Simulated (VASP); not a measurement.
## MgSe (relaxed from the zinc blende structure, space group F-43m): computed properties

These are r2SCAN meta-GGA, VASP's PBE PAW potentials (set 64) (plane waves; VASP 6.6.1) values and carry that method's errors.

For MgSe, the space group comes out as F-43m (216). The cell is a = 5.9385 Å, b = 5.9385 Å, c = 5.9385 Å, α = 90.00°, β = 90.00°, γ = 90.00°. The volume per atom is 26.18 Å³/atom and the band gap (over mesh and band path) is 3.34 eV. The smallest direct gap (over mesh and band path) is 3.34 eV, the band-edge character comes out as direct, Γ to Γ and the density comes out as 3.28 g/cm³.

```
CELL_PARAMETERS angstrom
      0.00000     2.96924     2.96924
      2.96924     0.00000     2.96924
      2.96924     2.96924     0.00000
ATOMIC_POSITIONS crystal
  Mg 0.00000 0.00000 0.00000
  Se 0.25000 0.25000 0.25000
```

The structure was generated: MgSe was put into the zinc blende type (F-43m), which need not be its known phase. It was relaxed first. Symmetry was kept, so distortions that lower it aren't found.
